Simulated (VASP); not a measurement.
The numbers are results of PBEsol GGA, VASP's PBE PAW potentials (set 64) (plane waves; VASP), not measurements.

VASP input:

### INCAR
```
# general
SYSTEM  = TaC
PREC    = Accurate
ENCUT   = 620
LREAL   = .FALSE.   # projection in real space or not
LASPH   = .TRUE.   # aspherical one-centre terms

# electronic loop
EDIFF   = 1E-6   # SCF stop (eV)
NELM    = 100   # most electronic steps
ALGO    = Normal   # blocked Davidson
LMAXMIX = 6   # l cut-off of mixed one-centre charges

# smearing
ISMEAR  = 1
SIGMA   = 0.1

# functional
GGA     = PS   # PBEsol

# ions
IBRION  = 2   # conjugate gradients
NSW     = 40   # most ionic steps
ISIF    = 3
EDIFFG  = -0.02   # ionic stop
PSTRESS = 50   # kbar

# output
LWAVE   = .FALSE.
LCHARG  = .FALSE.
```

KPOINTS:
```
Automatic mesh
0
Gamma
14 14 14
0 0 0
```

File POSCAR:
```
TaC
1
    0.0000000000     2.2112198626     2.2112198626
    2.2112198626    -0.0000000000     2.2112198626
    2.2112198626     2.2112198626    -0.0000000000
Ta C
1 1
Direct
  0.0000000000   0.0000000000   0.0000000000
  0.5000000000   0.5000000000   0.5000000000
```

POTCAR, in this order: Ta_pv C (PBE.64 set). Program: vasp_std.

The resulting files:

**OSZICAR**
```
       N       E                     dE             d eps       ncg     rms          rms(c)
DAV:   1     0.873793723044E+02    0.87379E+02   -0.91834E+03  2288   0.153E+03
DAV:   2    -0.232014506252E+02   -0.11058E+03   -0.10616E+03  2602   0.347E+02
DAV:   3    -0.267113318162E+02   -0.35099E+01   -0.34450E+01  2991   0.542E+01
DAV:   4    -0.267608693246E+02   -0.49538E-01   -0.49180E-01  2672   0.579E+00
DAV:   5    -0.267617179905E+02   -0.84867E-03   -0.84781E-03  2917   0.599E-01    0.264E+01
DAV:   6    -0.236088519456E+02    0.31529E+01   -0.14325E+01  2483   0.308E+01    0.105E+01
DAV:   7    -0.235447403599E+02    0.64112E-01   -0.29636E-01  2498   0.503E+00    0.616E+00
DAV:   8    -0.235155357683E+02    0.29205E-01   -0.64194E-02  2458   0.233E+00    0.344E-01
DAV:   9    -0.235145086358E+02    0.10271E-02   -0.85054E-03  2651   0.610E-01    0.176E-01
DAV:  10    -0.235142868366E+02    0.22180E-03   -0.13169E-03  2563   0.354E-01    0.263E-02
DAV:  11    -0.235142770501E+02    0.97865E-05   -0.44699E-05  2689   0.759E-02    0.163E-02
DAV:  12    -0.235142760473E+02    0.10028E-05   -0.47375E-06  2552   0.230E-02    0.638E-03
DAV:  13    -0.235142759103E+02    0.13701E-06   -0.20043E-07  1225   0.582E-03
   1 F= -.22839460E+02 E0= -.22839385E+02  d E =-.228395E+02
```

**OUTCAR**
```
------------------------ aborting loop because EDIFF is reached ----------------------------------------
  FORCE on cell =-STRESS in cart. coord.  units (eV):
  Direction    XX          YY          ZZ          XY          YZ          ZX
  --------------------------------------------------------------------------------------
  Total        0.6666955      0.6666955      0.6666955     -0.0000000      0.0000000     -0.0000000
  in kB       49.3983382     49.3983382     49.3983382     -0.0000000      0.0000000     -0.0000000
  external PRESSURE =      -0.6016618 kB  Pullay stress =      50.0000000 kB
  volume of cell :       21.62
      direct lattice vectors                 reciprocal lattice vectors
     0.000000000  2.211219863  2.211219863    -0.226119532  0.226119532  0.226119532
     2.211219863  0.000000000  2.211219863     0.226119532 -0.226119532  0.226119532
     2.211219863  2.211219863  0.000000000     0.226119532  0.226119532 -0.226119532
  FREE ENERGIE OF THE ION-ELECTRON SYSTEM (eV)
  ---------------------------------------------------
  free  energy   TOTEN  =       -23.5142759103 eV

  energy  without entropy=      -23.5140495649  energy(sigma->0) =      -23.51420046
  enthalpy is  TOTEN    =       -22.8394601793 eV   P V=        0.6748157309

 reached required accuracy - stopping structural energy minimisation
```
(Selected blocks of OUTCAR.)

The compound is TaC in the rock salt structure. It was relaxed first under an external pressure of 5 GPa. The electron count is odd and the run is not spin-polarised, which forces a metal.
